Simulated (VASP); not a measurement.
```xyz
3
Lattice="1.5411 -2.6692 0.0000 1.5411 2.6692 0.0000 0.0000 0.0000 3.5031" Properties=species:S:1:pos:R:3 pbc="T T T"
Mg     3.0821     0.0000     0.0000
B      1.5411     0.8897     1.7516
B      1.5411    -0.8897     1.7516
```

Computed with PBE GGA, VASP's PBE PAW potentials (set 64) (plane waves; VASP). Numerical set-up: 600 eV cut-off, 10×10×8 Γ-centred mesh, first-order Methfessel-Paxton smearing of 0.10 eV, potentials Mg B.

Each row applies one change to this cell, which was relaxed at other settings and keeps the small stress of the first row; at a fixed cut-off the stress holds a Pulay part, so it need not integrate to ΔE exactly. Stress is in GPa, positive when the cell is compressed.

```tsv
change	ΔE (meV/atom)	σxx	σyy	σzz	largest shear component, with its sign (GPa)	largest force (eV/Å)
none	0.0	-0.27	-0.27	-0.05	0.00	0.000
biaxial strain of +1.5 % in the yz plane with the ions relaxed	5.1	-1.93	-6.94	-3.91	0.00	0.005
isotropic strain of -1.0 %	4.0	5.20	5.20	3.61	0.00	0.000
atom 2 (B) moved by -0.050 Å along x	2.5	-0.29	-0.67	0.71	-0.52	0.322
biaxial strain of -4.0 % in the xy plane	___	___	___	___	___	___
atom 3 (B) moved by 0.200 Å along y	___	___	___	___	___	___
isotropic strain of +0.5 %	1.1	-2.79	-2.79	-1.70	0.00	0.000
```

Problem. What belongs in the gaps?

Solution. 
- atom 3 (B) moved by 0.200 Å along y, ΔE (meV/atom): 83.0
- atom 3 (B) moved by 0.200 Å along y, σxx: -2.23
- atom 3 (B) moved by 0.200 Å along y, σyy: 9.89
- atom 3 (B) moved by 0.200 Å along y, σzz: 3.27
- atom 3 (B) moved by 0.200 Å along y, largest shear component, with its sign (GPa): 0.00
- atom 3 (B) moved by 0.200 Å along y, largest force (eV/Å): 3.199
- biaxial strain of -4.0 % in the xy plane, ΔE (meV/atom): 46.6
- biaxial strain of -4.0 % in the xy plane, σxx: 21.98
- biaxial strain of -4.0 % in the xy plane, σyy: 21.98
- biaxial strain of -4.0 % in the xy plane, σzz: 4.49
- biaxial strain of -4.0 % in the xy plane, largest shear component, with its sign (GPa): 0.00
- biaxial strain of -4.0 % in the xy plane, largest force (eV/Å): 0.000

Failed runs are left out, and for metals the shear rows, which the mesh's noise covers.

The compound is MgB2 in the AlB2 type structure.
